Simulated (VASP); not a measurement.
Computed with LDA (Ceperley-Alder, Perdew-Zunger), VASP's LDA PAW potentials (set 64) (plane waves; VASP 6.6.1).

A VASP calculation is set up with these files.

File POSCAR:
```
Li2S
1
    0.0000000000     2.4863103176     2.4863103176
    2.4863103176     0.0000000000     2.4863103176
    2.4863103176     2.4863103176    -0.0000000000
Li S
2 1
Direct
  0.2500000000   0.2500000000   0.2500000000
  0.7500000000   0.7500000000   0.7500000000
  0.0000000000   0.0000000000   0.0000000000
```

**KPOINTS**
```
kpoints
0
gamma
  8 8 8
0 0 0
```

### INCAR
```
# general
SYSTEM   =  Li2S
PREC     =  Accurate
ENCUT    =  620
LREAL    =  .FALSE.
LASPH    =  .TRUE.

# electronic loop
EDIFF    =  1E-6
NELM     =  100
ALGO     =  Normal

# smearing
ISMEAR   =  0
SIGMA    =  0.05

# ions
IBRION   =  2
NSW      =  40
ISIF     =  3
EDIFFG   =  -0.02
PSTRESS  =  300

# output
LWAVE    =  .FALSE.
LCHARG   =  .FALSE.
```

POTCAR, in this order: Li_sv S (LDA.64 set). Program: vasp_std.

**Question.** Estimate the energy per atom (σ→0, without the PV term) and band gap (on the k-mesh).

**Answer.** 
| Quantity | Result |
|---|---|
| energy per atom (σ→0) | -4.040 eV/atom |
| band gap (on the k-mesh) | 2.60 eV |

### OSZICAR
```
...
DAV:   5    -0.124668706377E+02   -0.42961E-02   -0.42956E-02   860   0.158E+00    0.530E+00
DAV:   6    -0.121576696538E+02    0.30920E+00   -0.55902E-01   622   0.372E+00    0.401E+00
DAV:   7    -0.121207673232E+02    0.36902E-01   -0.22044E-01   818   0.239E+00    0.233E+00
DAV:   8    -0.121211767714E+02   -0.40945E-03   -0.26360E-02   712   0.128E+00    0.802E-01
DAV:   9    -0.121206749939E+02    0.50178E-03   -0.18474E-03   694   0.280E-01    0.160E-01
DAV:  10    -0.121206950380E+02   -0.20044E-04   -0.11147E-04   796   0.102E-01    0.368E-02
DAV:  11    -0.121206955100E+02   -0.47202E-06   -0.52681E-06   780   0.258E-02
   1 F= -.63648827E+01 E0= -.63648827E+01  d E =-.636488E+01
```

The compound is Li2S in the antifluorite structure. It was relaxed first under an external pressure of 30 GPa, where this structure is no longer the stable phase. F and E0 in the last line of OSZICAR include the PV term, so they are enthalpies per cell; the energy per atom leaves it out.
